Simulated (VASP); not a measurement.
Given:

```
Na2CN2
1.0
    2.49375    -2.47205     0.00068
    2.49375     2.47205     0.00068
   -1.86124     0.00000     5.18839
Na C N
2 1 2
Direct
  0.32484   0.32484   0.69105
  0.67516   0.67516   0.30895
  0.00000   0.00000   0.00000
  0.15626   0.15626   0.22833
  0.84374   0.84374   0.77167
```

The numbers are results of r2SCAN meta-GGA, VASP's PBE PAW potentials (set 64) (plane waves; VASP), not measurements. Run with 520 eV cut-off, 7×7×5 Γ-centred mesh, tetrahedra with Blöchl corrections, potentials Na_pv C N.

Task: Give the energies of bands 9 to 17 at the high-symmetry points, in eV from the valence-band maximum.

Result: 
```tsv
band	Γ	A	I2	M2	Y	V2
9	-6.16	-5.31	-5.38	-5.39	-5.39	-5.57
10	-4.11	-5.02	-5.20	-5.22	-5.24	-5.43
11	-4.00	-4.05	-5.13	-5.14	-5.13	-4.22
12	-3.87	-4.04	-4.03	-3.99	-3.98	-3.92
13	-0.31	-0.14	-1.22	-1.25	-1.22	-1.50
14	-0.18	0.00	-0.80	-0.83	-0.77	-0.11
15	3.67	4.39	5.23	5.20	5.12	5.84
16	6.96	6.61	6.78	6.70	6.55	7.02
17	7.22	6.78	7.01	7.02	6.67	7.04
```

The gap is indirect, 3.66 eV, from the valence maximum at A to the conduction minimum at Γ.

The structure comes from a computed database's Na2CN2 entry (C2/m); how it stands against other phases isn't given here. It was relaxed first.
